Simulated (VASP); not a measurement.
# LaS (Fm-3m) in VASP: further runs

Runs on LaS. Level: PBEsol. Tasks: single point, relaxation of cell and atoms.

Program: VASP 6.6.1. These are calculated values, not measurements. Logs are shortened: lines on timing, memory, paths and dates and some standing lists are left out, and cuts for length are marked.

## (1) The cell of the first run

Symmetry: Fm-3m, No. 225, cubic system. Conventional cell: a = 5.431 Å, b = 5.431 Å, c = 5.431 Å, α = 90.00°, β = 90.00°, γ = 90.00°. La (site symmetry m-3m) has 6 S at 2.72 Å within 3.6 Å. Within 3.6 Å of S (site symmetry m-3m) lie 6 La at 2.72 Å.

## (2) Single point, PBEsol

Contents of INCAR:

```
SYSTEM = LaS
ALGO = Normal
EDIFF = 1E-6
ENCUT = 520
GGA = PS
ISIF = 2
ISMEAR = -1
LASPH = .TRUE.
LCHARG = .TRUE.
LELF = .TRUE.
LREAL = .FALSE.
LVHAR = .TRUE.
LWAVE = .FALSE.
NBANDS = 16
NELM = 80
PREC = Accurate
SIGMA = 0.1
```

Contents of KPOINTS:

```
k-points
0
G
  16 16 16
  0 0 0
```

Contents of POSCAR:

```
LaS
1.0
    0.0000000000      2.7154724000      2.7154724000
    2.7154724000      0.0000000000      2.7154724000
    2.7154724000      2.7154724000      0.0000000000
La S
1 1
Direct
    0.0000000000      0.0000000000      0.0000000000
    0.5000000000      0.5000000000      0.5000000000
```

Potentials or basis: VASP PAW PBE potentials, release 64 (La, S).

Launch:

```bash
$ cat potpaw_PBE.64/La/POTCAR potpaw_PBE.64/S/POTCAR > POTCAR
$ mpirun -np 1 vasp_std > vasp.out
```

OUTCAR:

```text
SYSTEM = LaS
   EDIFF = 1E-6
   ENCUT = 520
   GGA = PS
   ISIF = 2
   ISMEAR = -1
   LASPH = .TRUE.
   LREAL = .FALSE.
   NELM = 80
   PREC = Accurate

 ion  position               nearest neighbor table
   1  0.000  0.000  0.000-   2 2.72   2 2.72   2 2.72   2 2.72   2 2.72   2 2.72
   2  0.500  0.500  0.500-   1 2.72   1 2.72   1 2.72   1 2.72   1 2.72   1 2.72

  LATTYP: Found a face centered cubic cell.
 ALAT       =     5.4309448000

  Lattice vectors:

 A1 = (   0.0000000000,   2.7154724000,   2.7154724000)
 A2 = (   2.7154724000,   0.0000000000,   2.7154724000)
 A3 = (   2.7154724000,   2.7154724000,   0.0000000000)

Analysis of symmetry for initial positions (statically):
=====================================================================
 Subroutine PRICEL returns:
 Original cell was already a primitive cell.

 Routine SETGRP: Setting up the symmetry group for a
 face centered cubic supercell.

 Subroutine GETGRP returns: Found 48 space group operations
 (whereof 48 operations were pure point group operations)
 out of a pool of 48 trial point group operations.

The static configuration has the point symmetry O_h .

Analysis of symmetry for dynamics (positions and initial velocities):
=====================================================================
 Subroutine PRICEL returns:
 Original cell was already a primitive cell.

 Routine SETGRP: Setting up the symmetry group for a
 face centered cubic supercell.

 Subroutine GETGRP returns: Found 48 space group operations
 (whereof 48 operations were pure point group operations)
 out of a pool of 48 trial point group operations.

The dynamic configuration has the point symmetry O_h .

 Subroutine INISYM returns: Found 48 space group operations
 (whereof 48 operations are pure point group operations),
 and found     1 'primitive' translations

----------------------------------------------------------------------------------------

                                     Primitive cell

  volume of cell :      40.0466

  direct lattice vectors                    reciprocal lattice vectors
     0.000000000  2.715472400  2.715472400    -0.184130025  0.184130025  0.184130025
     2.715472400  0.000000000  2.715472400     0.184130025 -0.184130025  0.184130025
     2.715472400  2.715472400  0.000000000     0.184130025  0.184130025 -0.184130025

  length of vectors
     3.840257896  3.840257896  3.840257896     0.318922558  0.318922558  0.318922558

  position of ions in fractional coordinates (direct lattice)
     0.000000000  0.000000000  0.000000000
     0.500000000  0.500000000  0.500000000

  ion indices of the primitive-cell ions
   primitive index   ion index
                 1           1
                 2           2

----------------------------------------------------------------------------------------

 KPOINTS: k-points

Automatic generation of k-mesh.
 Grid dimensions read from file:
 generate k-points for:   16   16   16

 Generating k-lattice:

  Cartesian coordinates                     Fractional coordinates (reciprocal lattice)
    -0.011508127  0.011508127  0.011508127     0.062500000  0.000000000  0.000000000
     0.011508127 -0.011508127  0.011508127     0.000000000  0.062500000  0.000000000
     0.011508127  0.011508127 -0.011508127     0.000000000  0.000000000  0.062500000

  Length of vectors
     0.019932660  0.019932660  0.019932660

  Shift w.r.t. Gamma in fractional coordinates (k-lattice)
     0.000000000  0.000000000  0.000000000

 Subroutine IBZKPT returns following result:
 ===========================================

 Found    145 irreducible k-points:

 Following reciprocal coordinates:
            Coordinates               Weight
  0.000000  0.000000  0.000000      1.000000
  0.062500  0.000000  0.000000      8.000000
  0.125000  0.000000  0.000000      8.000000
  0.187500  0.000000  0.000000      8.000000
  0.250000  0.000000  0.000000      8.000000
  0.312500  0.000000  0.000000      8.000000
[... 16 lines left out ...]
 -0.125000  0.062500  0.000000     24.000000
 -0.062500  0.062500  0.000000     12.000000
 [... further k-points ...]
   k-points           NKPTS =    145   k-points in BZ     NKDIM =    145   number of bands    NBANDS=     16
   number of dos      NEDOS =    301   number of ions     NIONS =      2
   total plane-waves  NPLWV =  27000
   dimension x,y,z NGX =    30 NGY =   30 NGZ =   30
   dimension x,y,z NGXF=    60 NGYF=   60 NGZF=   60
   ions per type =               1   1
   NGX,Y,Z   is equivalent  to a cutoff of  12.99, 12.99, 12.99 a.u.
   NGXF,Y,Z  is equivalent  to a cutoff of  25.97, 25.97, 25.97 a.u.
 SYSTEM =  LaS
   PREC   = accura    normal or accurate (medium, high low for compatibility)
   ISTART =      0    job   : 0-new  1-cont  2-samecut
   ICHARG =      2    charge: 1-file 2-atom 10-const
   ISPIN  =      1    spin polarized calculation?
   LNONCOLLINEAR =      F non collinear calculations
   LSORBIT =      F    spin-orbit coupling
   LASPH  =      T    aspherical Exc in radial PAW
   ENCUT  =  520.0 eV  38.22 Ry    6.18 a.u.   7.14  7.14  7.14*2*pi/ulx,y,z
   NELM   =     80;   NELMIN=  2; NELMDL= -5     # of ELM steps
   EDIFF  = 0.1E-05   stopping-criterion for ELM
   LREAL  =      F    real-space projection
   EDIFFG = 0.1E-04   stopping-criterion for IOM
   NSW    =      0    number of steps for IOM
   IBRION =     -1    ionic relax: 0-MD 1-quasi-New 2-CG
   NFREE  =      0    steps in history (QN), initial steepest desc. (CG)
   ISIF   =      2    stress and relaxation
   ISYM   =      2    0-nonsym 1-usesym 2-fastsym
   POTIM  = 0.5000    time-step for ionic-motion
   TEBEG  =    0.0;   TEEND  =   0.0 temperature during run
   PSTRESS=    0.0 pullay stress
   NELECT =      17.0000    total number of electrons
   NUPDOWN=      -1.0000    fix difference up-down
   EMIN   =  10.00;   EMAX   =-10.00  energy-range for DOS
   EFERMI =   0.00;   METHOD = LEGACY
   ISMEAR =    -1;   SIGMA  =   0.10  broadening in eV -4-tet -1-fermi 0-gaus
   EFERMI_NEDOS =   21; number of points for ismear=-14 and -15
   IALGO  =     38    algorithm
   IMIX   =      4    mixing-type and parameters
     AMIX     =   0.40;   BMIX     =  1.00
     AMIX_MAG =   1.60;   BMIX_MAG =  1.00
  volume/ion in A,a.u.               =      20.02       135.12
  Fermi-wavevector in a.u.,A,eV,Ry     =   1.230370  2.325062 20.596641  1.513810
  Thomas-Fermi vector in A             =   2.365221
   LORBIT       =      0    0 simple, 1 ext, 2 COOP (PROOUT), +10 PAW based schemes
   GGA     = PS    functional components
   LHFCALC =     F    Hartree Fock is set to
   AEXX    =    0.0000 exact exchange contribution
   IVDW    =     0    specifies the selected vdW correction
   LEPSILON=     F    determine dielectric tensor
   LRPA    =     F    only Hartree local field effects (RPA)
 non-spin polarized calculation
  energy-cutoff  :      520.00
  volume of cell :       40.05
 maximum number of plane-waves:      1094
 NGX is ok and might be reduce to    30
   NGX = 15   NGY = 15   NGZ = 15

 number of electron      17.0000000 magnetization

 Free energy of the ion-electron system (eV)
  ---------------------------------------------------
  ext. energy  EPLUGINS =         0.00000000
  ---------------------------------------------------
  free energy    TOTEN  =       -13.57287960 eV

  energy without entropy =      -13.54617781  energy(sigma->0) =      -13.55952871

 E-fermi :  11.0727     XC(G=0): -11.2732

 val. band max:       11.0657866326   @ k =  -0.1875   0.1875   0.0625
 cond. band min:      11.0756292541   @ k =   0.2500   0.0625   0.0000
 fundamental gap:      0.0098426215
 Fermi energy:        11.0727288149

 k-point     1 :       0.0000    0.0000    0.0000
  band No.  band energies     occupation
      1     -21.1571      2.00000
      2      -4.5296      2.00000
      3      -4.5296      2.00000
      4      -4.5296      2.00000
      5      -2.9155      2.00000
      6       7.9992      2.00000
[... 8 lines left out ...]
     15      14.4833      0.00000
     16      14.4837      0.00000

 k-point     2 :       0.0625    0.0000    0.0000
  band No.  band energies     occupation
      1     -21.1487      2.00000
      2      -4.7562      2.00000
      3      -4.5338      2.00000
      4      -4.5338      2.00000
      5      -2.6833      2.00000
      6       7.8311      2.00000
[... 8 lines left out ...]
     15      14.4851      0.00000
     16      14.4942      0.00000

 k-point     3 :       0.1250    0.0000    0.0000
  band No.  band energies     occupation
      1     -21.1247      2.00000
      2      -5.2235      2.00000
      3      -4.5454      2.00000
      4      -4.5454      2.00000
      5      -2.1993      2.00000
      6       7.3976      2.00000
[... 8 lines left out ...]
     15      14.4878      0.00000
     16      14.5272      0.00000

 k-point     4 :       0.1875    0.0000    0.0000
  band No.  band energies     occupation
      1     -21.0883      2.00000
      2      -5.7285      2.00000
      3      -4.5626      2.00000
      4      -4.5626      2.00000
      5      -1.6665      2.00000
      6       6.8338      2.00000
[... 8 lines left out ...]
     15      14.4923      0.00000
     16      14.5861      0.00000
[... 324 lines left out ...]
 k-point    22 :      -0.1875    0.0625    0.0000
  band No.  band energies     occupation
      1     -21.0684      2.00000
      2      -5.9114      2.00000
      3      -4.6596      2.00000
      4      -4.5338      2.00000
      5      -1.4466      2.00000
      6       6.4343      2.00000
[... 8 lines left out ...]
     15      14.4839      0.00000
     16      14.6189      0.00000

 k-point    23 :      -0.1250    0.0625    0.0000
  band No.  band energies     occupation
      1     -21.1070      2.00000
      2      -5.4514      2.00000
      3      -4.6238      2.00000
      4      -4.5228      2.00000
      5      -1.9323      2.00000
      6       6.9686      2.00000
[... 8 lines left out ...]
     15      14.4840      0.00000
     16      14.5568      0.00000

 k-point    24 :      -0.0625    0.0625    0.0000
  band No.  band energies     occupation
      1     -21.1351      2.00000
      2      -5.0211      2.00000
      3      -4.5794      2.00000
      4      -4.5227      2.00000
      5      -2.3909      2.00000
      6       7.4701      2.00000
[... 8 lines left out ...]
     15      14.4844      0.00000
     16      14.5132      0.00000

 [... further k-points ...]

------------------------ aborting loop because EDIFF is reached ----------------------------------------

  FORCE on cell =-STRESS in cart. coord.  units (eV):
  Direction    XX          YY          ZZ          XY          YZ          ZX
  --------------------------------------------------------------------------------------
  -------------------------------------------------------------------------------------
  Total        6.9598819      6.9598819      6.9598819      0.0000000      0.0000000      0.0000000
  in kB      278.4493930    278.4493930    278.4493930      0.0000000      0.0000000      0.0000000
  external PRESSURE =     278.4493930 kB  Pullay stress =       0.0000000 kB

 VOLUME and BASIS-vectors are now :
 -----------------------------------------------------------------------------
  energy-cutoff  :      520.00
  volume of cell :       40.05
      direct lattice vectors                 reciprocal lattice vectors
     0.000000000  2.715472400  2.715472400    -0.184130025  0.184130025  0.184130025
     2.715472400  0.000000000  2.715472400     0.184130025 -0.184130025  0.184130025
     2.715472400  2.715472400  0.000000000     0.184130025  0.184130025 -0.184130025

 POSITION                                       TOTAL-FORCE (eV/Angst)
 -----------------------------------------------------------------------------------
      0.00000      0.00000      0.00000        -0.000000     -0.000000      0.000000
      2.71547      2.71547      2.71547         0.000000      0.000000     -0.000000
 -----------------------------------------------------------------------------------
    total drift:                               -0.000000      0.000000      0.000000

  FREE ENERGIE OF THE ION-ELECTRON SYSTEM (eV)
  ---------------------------------------------------
  free  energy   TOTEN  =       -13.5728796006 eV

  energy  without entropy=      -13.5461778097  energy(sigma->0) =      -13.55952871
```

Run time: 64 s. Hardware: 1 thread of AMD EPYC 9R45 (Zen 5), shared host; peak memory 0.23 GiB.

What came out:

```
Free energy            : -13.5729 eV
Pressure               : 27.8 GPa
Band gap on the k mesh : zero (an odd number of electrons rules out a gap without spin polarisation)
```

Caveat: the cell stands under pressure; the PAW data sets were made with another functional, which shifts forces and pressure a little; spin-orbit coupling is left out, which moves the levels of the heavy elements.

## (3) Relaxation of cell and atoms, PBEsol, target pressure 28 GPa, at which the enthalpy is minimised

This run uses another cell than the first one, of 20.23 Å³/atom.

Contents of INCAR:

```
PREC     = Accurate       # precision mode
ENCUT    = 600            # plane-wave cutoff, eV
EDIFF    = 1E-7           # SCF threshold, eV
ISMEAR   = -1             # smearing method
SIGMA    = 0.1            # smearing width, eV
LREAL    = F              # projectors in reciprocal space
LASPH    = T              # aspherical terms in the spheres
NELM     = 80             # most SCF steps
ALGO     = Normal         # electronic algorithm
ISIF     = 3              # what is computed and relaxed
LWAVE    = F              # write WAVECAR
LCHARG   = F              # write CHGCAR
GGA      = PS             # functional
IBRION   = 2              # ionic algorithm
NSW      = 80             # ionic steps
EDIFFG   = -0.005         # ionic threshold
PSTRESS  = 280.0
```

Contents of KPOINTS:

```
regular mesh
0
Gamma
  16 16 16
```

Contents of POSCAR:

```
LaS
1.0
    0.0000000000      2.7250000000      2.7250000000
    2.7250000000      0.0000000000      2.7250000000
    2.7250000000      2.7250000000      0.0000000000
La S
1 1
Direct
    0.0000000000      0.0000000000      0.0000000000
    0.5000000000      0.5000000000      0.5000000000
```

Potentials or basis: VASP PAW PBE potentials, release 64 (La, S).

Launch:

```bash
$ cat potpaw_PBE.64/La/POTCAR potpaw_PBE.64/S/POTCAR > POTCAR
$ mpirun -np 1 vasp_std > vasp.out
```

Run time: 2.3 min. Hardware: 1 thread of AMD EPYC 9R45 (Zen 5), shared host; peak memory 0.26 GiB.

Results (log left out):

```
Free energy                                                : -13.5701 eV
Relaxed volume                                             : 20.01 Å³/atom
Relaxed cell                                               : a = 3.840 Å, b = 3.840 Å, c = 3.840 Å, α = 60.00°, β = 60.00°, γ = 60.00°
Space group after relaxing (to 0.1 Å)                      : Fm-3m (No. 225)
Energy change on relaxing (the run minimises the enthalpy) : +37.1 meV/atom
Ionic steps                                                : 3
Pressure after relaxing                                    : 28.0 GPa
Band gap on the k mesh                                     : zero (an odd number of electrons rules out a gap without spin polarisation)
```

Step by step:
```csv
step,energy change (eV),largest force (eV/Å),pressure (GPa),volume (Å³)
1,0.0000,0.0000,25.81,40.47
2,0.2979,0.0000,34.19,38.87
3,0.0743,0.0000,27.98,40.03
```

Final structure:
```xyz
2
Lattice="0.0000 2.7150 2.7150 2.7150 0.0000 2.7150 2.7150 2.7150 0.0000" Properties=species:S:1:pos:R:3 pbc="T T T"
La    0.0000    0.0000    0.0000
S     2.7150    2.7150    2.7150
```

Levels at points of the mesh, in eV from the Fermi level:
| k point | band 4 | band 5 | band 6 | band 7 | band 8 | band 9 | band 10 | band 11 | band 12 |
| --- | --- | --- | --- | --- | --- | --- | --- | --- | --- |
| (0.00, 0.00, 0.00) | -15.60 | -13.99 | -3.07 | -3.07 | -3.07 | 0.14 | 0.14 | 0.14 | 1.43 |
| (0.50, 0.00, 0.00) | -15.71 | -11.14 | -6.16 | -5.19 | -5.19 | 1.79 | 2.40 | 2.40 | 3.08 |
| (0.50, 0.50, 0.00) | -16.21 | -14.15 | -2.76 | -2.76 | -2.64 | -2.47 | 2.79 | 2.80 | 3.03 |

Caveat: the cell is relaxed towards a set pressure, so the run minimises the enthalpy, not the energy; the PAW data sets were made with another functional, which shifts forces and pressure a little; spin-orbit coupling is left out, which moves the levels of the heavy elements.
